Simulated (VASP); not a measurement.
VASP 6 on Si, 16 atoms, HSE06, 300 eV, 2×2×2 Γ-centred mesh, vasp_std. Each run had one machine to itself; times are medians of up to 3 turns, which differed by up to 3 %. Differences under about 10 % mean little, and other builds and machines will differ.

INCAR of the first run: PREC = Normal; ENCUT = 300; EDIFF = 1E-12; NELM = 9; ALGO = Normal; LREAL = Auto; LASPH = .TRUE.; ISMEAR = 0; SIGMA = 0.05; GGA = PE; HFSCREEN = 0.2; AEXX = 0.25; LHFCALC = .TRUE.; PRECFOCK = Fast; ISYM = 0; LWAVE = .FALSE.; LCHARG = .FALSE.; NELMIN = 9

```
run       seconds an electronic step (mean of the last four of 9)  speed-up  parallel efficiency
--------  -------------------------------------------------------  --------  -------------------
8 ranks                                                       2.8       1.0                100 %
16 ranks                                                      1.6       1.7                 86 %
24 ranks                                                      1.7       1.6                 54 %
32 ranks                                                      1.7       1.7                 42 %
48 ranks                                                      1.6       1.8                 30 %
64 ranks                                                      2.4       1.2                 15 %
94 ranks                                                      6.4      0.44                  4 %
```

Against 8 ranks, the efficiency stays at 70 % or more up to 16 ranks; 16 to 48 ranks take about the same time, and 64 and 94 ranks are slower.

Runs that failed, blew up or ran out of time are left out.

The cell is a supercell.
